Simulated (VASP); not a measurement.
Collinear spin orders of MnO (rock salt, AFM-II order), each at the geometry relaxed in the ferromagnetic state (one order's cell is shown).

Given:

```
MnO
1.0
    4.51647     2.25830     2.25830
    2.25830     4.51647     2.25830
    2.25830     2.25830     4.51647
Mn O
2 2
Direct
  0.00000   0.00000   0.00000
  0.50000   0.50000   0.50000
  0.25000   0.25000   0.25000
  0.75000   0.75000   0.75000
```
Starting moments (μB, in the order of the record's atoms Mn Mn O O): 4.6 4.6 0.0 0.0.

Level of theory: PBE GGA + U (Dudarev), VASP's PBE PAW potentials (set 64) (plane waves; VASP 6.6.1). Settings: 520 eV cut-off, 8×8×8 Γ-centred mesh, Gaussian smearing of 0.050 eV, potentials Mn_pv O, U − J: Mn 3.90 eV.

**Question.** Which of these orders lies lowest, and by how much: ferromagnetic; moments of sites 2 reversed?

**Answer.** The order «moments of sites 2 reversed» lies lowest, by 31.0 meV/atom.
```csv
order,energy over the lowest (meV/atom),largest site moment (μB)
ferromagnetic,31.0,4.63
moments of sites 2 reversed,0.0,4.58
```

The compound is MnO in the rock salt, AFM-II order structure. It was relaxed first, which changed the volume by +5 %.
